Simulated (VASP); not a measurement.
**CrB (relaxed from the rock salt structure, space group Fm-3m): computed properties**

Level of theory: PBEsol GGA, VASP's PBE PAW potentials (set 64) (plane waves; VASP 6.6.1).

* **space group**: Fm-3m (225)
* **cell**: a = b = c = 4.1198 Å, α = β = γ = 90.00°
* **volume per atom**: 8.74 Å³/atom
* **band gap (over mesh and band path)**: none (metal, semimetal or under 0.01 eV)
* **density**: 5.97 g/cm³

Space group Fm-3m (No. 225); a = b = c = 4.120 Å, α = β = γ = 90.00°

```json
[
 {"atom": "Cr", "site": "4a", "symmetry": "m-3m", "x": "0.0000", "y": "0.0000", "z": "0.0000"},
 {"atom": "B", "site": "4b", "symmetry": "m-3m", "x": "0.5000", "y": "0.5000", "z": "0.5000"}
]
```
(The calculation used a cell of 2 atoms; values per cell refer to that cell.)

The structure was generated: CrB was put into the rock salt type (Fm-3m), which need not be its known phase. It was relaxed first, which changed the volume by -37 %. Symmetry was kept, so distortions that lower it aren't found. No magnetic moments were set, so a magnetic state with another volume isn't ruled out.
